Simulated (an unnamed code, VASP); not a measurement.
**Two plane-wave programs on Mg3CdTe2**

INCAR

```
SYSTEM = Mg3CdTe2
  PREC = Accurate
  ENCUT = 600
  EDIFF = 1E-6
  ISMEAR = 0
  SIGMA = 0.1
  LREAL = .False.
  LASPH = .True.
  NELM = 100
  ALGO = Fast
  ISIF = 3
  LWAVE = .False.
  LCHARG = .False.
  GGA = PE
  IBRION = 2
  NSW = 90
  EDIFFG = -0.04
```

The input KPOINTS:

```
Automatic mesh
0
Gamma
  3 3 4
  0 0 0
```

Contents of POSCAR:

```
Mg3CdTe2
1.0
    6.4731979764      0.0000000000      0.0000000000
   -3.2365989882      5.6059538913      0.0000000000
    0.0000000000      0.0000000000      3.9416460017
Mg Cd Te
3 1 2
Direct
    0.5000000000      0.0000000000      0.5000000000
    0.5000000000      0.5000000000      0.5000000000
    0.0000000000      0.5000000000      0.5000000000
    0.0000000000      0.0000000000      0.0000000000
    0.3333333333      0.6666666667      0.0000000000
    0.6666666667      0.3333333333      0.0000000000
```

Input for the unnamed code:

```yaml
crystal:
  lattice:
    - [6.4731979764, 0.0, 0.0]
    - [-3.2365989882, 5.6059538913, 0.0]
    - [0.0, 0.0, 3.9416460017]
  atoms:
    - { symbol: Mg, position: [0.5, 0.0, 0.5] }
    - { symbol: Mg, position: [0.5, 0.5, 0.5] }
    - { symbol: Mg, position: [0.0, 0.5, 0.5] }
    - { symbol: Cd, position: [0.0, 0.0, 0.0] }
    - { symbol: Te, position: [0.3333333333, 0.6666666667, 0.0] }
    - { symbol: Te, position: [0.6666666667, 0.3333333333, 0.0] }
basis:
  ecutwfc: 420
kpoints:
  mp_grid: { grid: [3, 3, 4] }
hamiltonian:
  xc: pbe
scf:
  occupations: { method: gaussian, width: 0.1 }
  lower_state_search: "off"
output:
  forces: true
  stress: true
  eigenvalues: true
relax:
  adjacent_minimum: "off"
  f_tol: 0.04
  max_steps: 70
  cell: { stress_tol: 0.4 }
```

Alike in both runs: task relaxation of cell and atoms; functional PBE; k mesh 3 × 3 × 4; occupations gaussian, width 0.1 eV; no spin polarisation.

|  | VASP | unnamed code |
| --- | --- | --- |
| version | VASP 6.6.1 | unnamed code |
| potentials or method | VASP PAW PBE potentials, release 64 (Mg, Cd, Te) | scalar-relativistic, plane waves, PAW |
| plane-wave cutoff (eV) | 600 | 420 |
| valence electrons in the cell | 30 | 82 |

```csv
,VASP,unnamed code,unnamed code less VASP
"gap on the k mesh at the Fermi level, each at its own relaxed structure (eV)",none,none,-
relaxed volume (Å³/atom),31.55,31.46,-0.093
relaxed cell length with the largest relative difference (Å),7.205,7.192,-0.0132
energy change over the relaxation (meV/atom),-230,-230,-0.4
```

A gap of «none» marks a metal or a gap that the smearing closes. The two sets of potentials don't hold the same shells in valence.

Caveats: the k mesh is coarse (spacing up to 0.40 Å⁻¹), so the values aren't converged; the volume moved by over 15 % (VASP). Spin-orbit coupling is left out, which matters for the levels of Te.

How long it took:

- unnamed code: 28 s of wall time on 1 thread of an Arm Neoverse V2, started by `dft run input.yaml --threads 1 --pin off --max-ram 2560MiB --backend cpu --events-out ev --progress --plain --runs-dir out`.

Each run was timed once on a shared host, so it is rough. The unnamed code's time covers its whole relaxation, of 7 steps. The unnamed code was a development build. These times show the scale of the cost.
